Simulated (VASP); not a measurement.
# LuNb (Pm-3m) in VASP: a series of runs

LuNb is run at these levels: PBEsol; tasks: single point.

Everything below comes from runs of VASP 6.6.1. Logs are shortened: lines on timing, memory, paths and dates and some standing lists are left out, and cuts for length are marked.

## 1. The cell of the first run

The structure is cubic, space group Pm-3m (No. 221). The conventional cell has a = 3.483 Å, b = 3.483 Å, c = 3.483 Å, α = 90.00°, β = 90.00°, γ = 90.00°. Within 4.0 Å of Lu (site symmetry m-3m) lie 8 Nb at 3.02 Å and 6 Lu at 3.48 Å. Within 4.0 Å of Nb (site symmetry m-3m) lie 8 Lu at 3.02 Å and 6 Nb at 3.48 Å.

## 2. Single point, PBEsol

The input, INCAR:

```
SYSTEM = LuNb
  ALGO = Normal
  EDIFF = 1E-6
  ENCUT = 520
  GGA = PS
  ISIF = 2
  ISMEAR = -1
  LASPH = .TRUE.
  LCHARG = .TRUE.
  LELF = .TRUE.
  LREAL = .FALSE.
  LVHAR = .TRUE.
  LWAVE = .FALSE.
  NBANDS = 26
  NELM = 60
  PREC = Accurate
  SIGMA = 0.05
```

The input, KPOINTS:

```
k-points
0
G
  6 6 6
  0 0 0
```

The input, POSCAR:

```
LuNb
1.0
    3.4825754902      0.0000000000      0.0000000000
    0.0000000000      3.4825754902      0.0000000000
    0.0000000000      0.0000000000      3.4825754902
Lu Nb
1 1
Direct
    0.0000000000      0.0000000000      0.0000000000
    0.5000000000      0.5000000000      0.5000000000
```

Potentials or basis: VASP PAW PBE potentials, release 64 (Lu, Nb_sv).

On the command line:

```bash
$ cat potpaw_PBE.64/Lu/POTCAR potpaw_PBE.64/Nb_sv/POTCAR > POTCAR
$ mpirun -np 1 vasp_std > vasp.out
```

OUTCAR:

```text
SYSTEM = LuNb
   EDIFF = 1E-6
   ENCUT = 520
   GGA = PS
   ISIF = 2
   ISMEAR = -1
   LASPH = .TRUE.
   LREAL = .FALSE.
   NELM = 60
   PREC = Accurate

 ion  position               nearest neighbor table
   1  0.000  0.000  0.000-   2 3.02   2 3.02   2 3.02   2 3.02   2 3.02   2 3.02   2 3.02   2 3.02

   2  0.500  0.500  0.500-   1 3.02   1 3.02   1 3.02   1 3.02   1 3.02   1 3.02   1 3.02   1 3.02

  LATTYP: Found a simple cubic cell.
 ALAT       =     3.4825754902

  Lattice vectors:

 A1 = (   3.4825754902,   0.0000000000,   0.0000000000)
 A2 = (   0.0000000000,   3.4825754902,   0.0000000000)
 A3 = (   0.0000000000,   0.0000000000,   3.4825754902)

Analysis of symmetry for initial positions (statically):
=====================================================================
 Subroutine PRICEL returns:
 Original cell was already a primitive cell.

 Routine SETGRP: Setting up the symmetry group for a
 simple cubic supercell.

 Subroutine GETGRP returns: Found 48 space group operations
 (whereof 48 operations were pure point group operations)
 out of a pool of 48 trial point group operations.

The static configuration has the point symmetry O_h .

Analysis of symmetry for dynamics (positions and initial velocities):
=====================================================================
 Subroutine PRICEL returns:
 Original cell was already a primitive cell.

 Routine SETGRP: Setting up the symmetry group for a
 simple cubic supercell.

 Subroutine GETGRP returns: Found 48 space group operations
 (whereof 48 operations were pure point group operations)
 out of a pool of 48 trial point group operations.

The dynamic configuration has the point symmetry O_h .

 Subroutine INISYM returns: Found 48 space group operations
 (whereof 48 operations are pure point group operations),
 and found     1 'primitive' translations

----------------------------------------------------------------------------------------

                                     Primitive cell

  volume of cell :      42.2378

  direct lattice vectors                    reciprocal lattice vectors
     3.482575490  0.000000000  0.000000000     0.287143811  0.000000000  0.000000000
     0.000000000  3.482575490  0.000000000     0.000000000  0.287143811  0.000000000
     0.000000000  0.000000000  3.482575490     0.000000000  0.000000000  0.287143811

  length of vectors
     3.482575490  3.482575490  3.482575490     0.287143811  0.287143811  0.287143811

  position of ions in fractional coordinates (direct lattice)
     0.000000000  0.000000000  0.000000000
     0.500000000  0.500000000  0.500000000

  ion indices of the primitive-cell ions
   primitive index   ion index
                 1           1
                 2           2

----------------------------------------------------------------------------------------

 KPOINTS: k-points

Automatic generation of k-mesh.
 Grid dimensions read from file:
 generate k-points for:    6    6    6

 Generating k-lattice:

  Cartesian coordinates                     Fractional coordinates (reciprocal lattice)
     0.047857302  0.000000000  0.000000000     0.166666667  0.000000000  0.000000000
     0.000000000  0.047857302  0.000000000     0.000000000  0.166666667  0.000000000
     0.000000000  0.000000000  0.047857302     0.000000000  0.000000000  0.166666667

  Length of vectors
     0.047857302  0.047857302  0.047857302

  Shift w.r.t. Gamma in fractional coordinates (k-lattice)
     0.000000000  0.000000000  0.000000000

 Subroutine IBZKPT returns following result:
 ===========================================

 Found     20 irreducible k-points:

 Following reciprocal coordinates:
            Coordinates               Weight
  0.000000  0.000000  0.000000      1.000000
  0.166667  0.000000  0.000000      6.000000
  0.333333  0.000000  0.000000      6.000000
  0.500000  0.000000  0.000000      3.000000
  0.166667  0.166667  0.000000     12.000000
  0.333333  0.166667  0.000000     24.000000
[... 12 lines left out ...]
  0.500000  0.500000  0.333333      6.000000
  0.500000  0.500000  0.500000      1.000000
   k-points           NKPTS =     20   k-points in BZ     NKDIM =     20   number of bands    NBANDS=     26
   number of dos      NEDOS =    301   number of ions     NIONS =      2
   total plane-waves  NPLWV =  21952
   dimension x,y,z NGX =    28 NGY =   28 NGZ =   28
   dimension x,y,z NGXF=    56 NGYF=   56 NGZF=   56
   ions per type =               1   1
   NGX,Y,Z   is equivalent  to a cutoff of  13.37, 13.37, 13.37 a.u.
   NGXF,Y,Z  is equivalent  to a cutoff of  26.73, 26.73, 26.73 a.u.
 SYSTEM =  LuNb
   PREC   = accura    normal or accurate (medium, high low for compatibility)
   ISTART =      0    job   : 0-new  1-cont  2-samecut
   ICHARG =      2    charge: 1-file 2-atom 10-const
   ISPIN  =      1    spin polarized calculation?
   LNONCOLLINEAR =      F non collinear calculations
   LSORBIT =      F    spin-orbit coupling
   LASPH  =      T    aspherical Exc in radial PAW
   ENCUT  =  520.0 eV  38.22 Ry    6.18 a.u.   6.48  6.48  6.48*2*pi/ulx,y,z
   NELM   =     60;   NELMIN=  2; NELMDL= -5     # of ELM steps
   EDIFF  = 0.1E-05   stopping-criterion for ELM
   LREAL  =      F    real-space projection
   EDIFFG = 0.1E-04   stopping-criterion for IOM
   NSW    =      0    number of steps for IOM
   IBRION =     -1    ionic relax: 0-MD 1-quasi-New 2-CG
   NFREE  =      0    steps in history (QN), initial steepest desc. (CG)
   ISIF   =      2    stress and relaxation
   ISYM   =      2    0-nonsym 1-usesym 2-fastsym
   POTIM  = 0.5000    time-step for ionic-motion
   TEBEG  =    0.0;   TEEND  =   0.0 temperature during run
   PSTRESS=    0.0 pullay stress
   NELECT =      38.0000    total number of electrons
   NUPDOWN=      -1.0000    fix difference up-down
   EMIN   =  10.00;   EMAX   =-10.00  energy-range for DOS
   EFERMI =   0.00;   METHOD = LEGACY
   ISMEAR =    -1;   SIGMA  =   0.05  broadening in eV -4-tet -1-fermi 0-gaus
   EFERMI_NEDOS =   21; number of points for ismear=-14 and -15
   IALGO  =     38    algorithm
   IMIX   =      4    mixing-type and parameters
     AMIX     =   0.40;   BMIX     =  1.00
     AMIX_MAG =   1.60;   BMIX_MAG =  1.00
  volume/ion in A,a.u.               =      21.12       142.52
  Fermi-wavevector in a.u.,A,eV,Ry     =   1.580407  2.986535 33.983066  2.497685
  Thomas-Fermi vector in A             =   2.680639
   LORBIT       =      0    0 simple, 1 ext, 2 COOP (PROOUT), +10 PAW based schemes
   GGA     = PS    functional components
   LHFCALC =     F    Hartree Fock is set to
   AEXX    =    0.0000 exact exchange contribution
   IVDW    =     0    specifies the selected vdW correction
   LEPSILON=     F    determine dielectric tensor
   LRPA    =     F    only Hartree local field effects (RPA)
 non-spin polarized calculation
  energy-cutoff  :      520.00
  volume of cell :       42.24
 maximum number of plane-waves:      1155
 NGX is ok and might be reduce to    28
   NGX = 13   NGY = 13   NGZ = 13

 number of electron      37.9999990 magnetization

 Free energy of the ion-electron system (eV)
  ---------------------------------------------------
  ext. energy  EPLUGINS =         0.00000000
  ---------------------------------------------------
  free energy    TOTEN  =       -14.93033669 eV

  energy without entropy =      -14.90472776  energy(sigma->0) =      -14.91753223

 E-fermi :   6.1841     XC(G=0): -12.1296

 val. band max:        6.1432276270   @ k =   0.3333   0.3333   0.1667
 cond. band min:       6.2053088354   @ k =   0.5000   0.5000   0.5000
 fundamental gap:      0.0620812084
 Fermi energy:         6.1841106964

 k-point     1 :       0.0000    0.0000    0.0000
  band No.  band energies     occupation
      1     -48.9615      2.00000
      2     -48.2137      2.00000
      3     -24.2961      2.00000
      4     -24.2961      2.00000
      5     -24.2961      2.00000
      6     -19.5255      2.00000
[... 18 lines left out ...]
     25      13.6252      0.00000
     26      13.6308      0.00000

 k-point     2 :       0.1667    0.0000    0.0000
  band No.  band energies     occupation
      1     -48.9550      2.00000
      2     -48.2159      2.00000
      3     -24.3289      2.00000
      4     -24.2878      2.00000
      5     -24.2878      2.00000
      6     -19.6059      2.00000
[... 18 lines left out ...]
     25      11.5246      0.00000
     26      13.2081      0.00000

 k-point     3 :       0.3333    0.0000    0.0000
  band No.  band energies     occupation
      1     -48.9417      2.00000
      2     -48.2205      2.00000
      3     -24.3939      2.00000
      4     -24.2711      2.00000
      5     -24.2711      2.00000
      6     -19.7629      2.00000
[... 18 lines left out ...]
     25      10.3025      0.00000
     26      12.2312      0.00000

 k-point     4 :       0.5000    0.0000    0.0000
  band No.  band energies     occupation
      1     -48.9350      2.00000
      2     -48.2229      2.00000
      3     -24.4260      2.00000
      4     -24.2627      2.00000
      5     -24.2627      2.00000
      6     -19.8396      2.00000
[... 18 lines left out ...]
     25       9.8639      0.00000
     26      11.6779      0.00000
[... 380 lines left out ...]
      1     -48.9205      2.00000
      2     -48.2083      2.00000
      3     -24.4220      2.00000
      4     -24.3816      2.00000
      5     -24.3648      2.00000
      6     -19.7653      2.00000
[... 18 lines left out ...]
     25      13.1954      0.00000
     26      14.9010      0.00000

 k-point    19 :       0.5000    0.5000    0.3333
  band No.  band energies     occupation
      1     -48.9181      2.00000
      2     -48.2059      2.00000
      3     -24.4131      2.00000
      4     -24.4131      2.00000
      5     -24.3612      2.00000
      6     -19.7696      2.00000
[... 18 lines left out ...]
     25      13.7501      0.00000
     26      14.4865      0.00000

 k-point    20 :       0.5000    0.5000    0.5000
  band No.  band energies     occupation
      1     -48.9158      2.00000
      2     -48.2035      2.00000
      3     -24.3985      2.00000
      4     -24.3985      2.00000
      5     -24.3985      2.00000
      6     -19.7844      2.00000
[... 18 lines left out ...]
     25      13.7936      0.00000
     26      13.8072      0.00000

------------------------ aborting loop because EDIFF is reached ----------------------------------------

  FORCE on cell =-STRESS in cart. coord.  units (eV):
  Direction    XX          YY          ZZ          XY          YZ          ZX
  --------------------------------------------------------------------------------------
  -------------------------------------------------------------------------------------
  Total        0.0768992      0.0768992      0.0768992     -0.0000000     -0.0000000     -0.0000000
  in kB        2.9169635      2.9169635      2.9169635     -0.0000000     -0.0000000     -0.0000000
  external PRESSURE =       2.9169635 kB  Pullay stress =       0.0000000 kB

 VOLUME and BASIS-vectors are now :
 -----------------------------------------------------------------------------
  energy-cutoff  :      520.00
  volume of cell :       42.24
      direct lattice vectors                 reciprocal lattice vectors
     3.482575490  0.000000000  0.000000000     0.287143811  0.000000000  0.000000000
     0.000000000  3.482575490  0.000000000     0.000000000  0.287143811  0.000000000
     0.000000000  0.000000000  3.482575490     0.000000000  0.000000000  0.287143811

 POSITION                                       TOTAL-FORCE (eV/Angst)
 -----------------------------------------------------------------------------------
      0.00000      0.00000      0.00000         0.000000      0.000000      0.000000
      1.74129      1.74129      1.74129         0.000000      0.000000      0.000000
 -----------------------------------------------------------------------------------
    total drift:                               -0.000000      0.000000      0.000000

  FREE ENERGIE OF THE ION-ELECTRON SYSTEM (eV)
  ---------------------------------------------------
  free  energy   TOTEN  =       -14.9303366945 eV

  energy  without entropy=      -14.9047277579  energy(sigma->0) =      -14.91753223
```

It took 19 s on 1 thread of Intel Xeon Platinum 8488C (Sapphire Rapids), shared host; peak memory 0.18 GiB.

What came out:

| Item | Value |
| --- | --- |
| Free energy | -14.9303 eV |
| Pressure | 0.3 GPa |
| Band gap on the k mesh | zero (bands 19 and 20 overlap by 1.43 eV) |

Caveat: the PAW data sets were made with another functional, which shifts forces and pressure a little; spin-orbit coupling is left out, which moves the levels of the heavy elements.

## 3. Single point, PBEsol

The input, INCAR:

```
SYSTEM = LuNb
PREC     = Accurate       ! precision mode
ENCUT    = 520            ! plane-wave cutoff, eV
EDIFF    = 1E-6           ! SCF threshold, eV
ISMEAR   = -1             ! smearing method
SIGMA    = 0.05           ! smearing width, eV
LREAL    = .False.        ! projectors in reciprocal space
LASPH    = .True.         ! aspherical terms in the spheres
NELM     = 100            ! most SCF steps
ALGO     = Normal         ! electronic algorithm
ISIF     = 2              ! what is computed and relaxed
LWAVE    = .False.        ! write WAVECAR
LCHARG   = .True.         ! write CHGCAR
GGA      = PS             ! functional
LELF     = .True.         ! ELF
LVHAR    = .True.       
NBANDS   = 26             ! bands
```

The input, KPOINTS:

```
regular mesh
0
Gamma
  7 7 7
  0 0 0
```

The input, POSCAR:

```
LuNb
1.0
    3.4803512046      0.0000000000      0.0000000000
    0.0000000000      3.4803512046      0.0000000000
    0.0000000000      0.0000000000      3.4803512046
Lu Nb
1 1
Direct
    0.0000000000      0.0000000000      0.0000000000
    0.5000000000      0.5000000000      0.5000000000
```

Potentials or basis: VASP PAW PBE potentials, release 64 (Lu, Nb_sv).

On the command line:

```bash
$ cat potpaw_PBE.64/Lu/POTCAR potpaw_PBE.64/Nb_sv/POTCAR > POTCAR
$ mpirun -np 1 vasp_std > vasp.out
```

Wall time 22 s (1 thread of Intel Xeon Platinum 8488C (Sapphire Rapids), shared host); peak memory 0.18 GiB.

The run converged. Its results:

| Quantity | Value |
| --- | --- |
| Free energy | -14.9463 eV |
| Pressure | 0.3 GPa |
| Band gap on the k mesh | zero (bands 19 and 20 overlap by 1.55 eV) |

Levels at points of the mesh, in eV from the Fermi level:
| k point | band 15 | band 16 | band 17 | band 18 | band 19 | band 20 | band 21 | band 22 | band 23 | band 24 |
| --- | --- | --- | --- | --- | --- | --- | --- | --- | --- | --- |
| (0.00, 0.00, 0.00) | -4.04 | -4.04 | -2.75 | -2.75 | 1.04 | 1.04 | 1.04 | 4.40 | 4.40 | 7.46 |

Caveat: the PAW data sets were made with another functional, which shifts forces and pressure a little; spin-orbit coupling is left out, which moves the levels of the heavy elements.
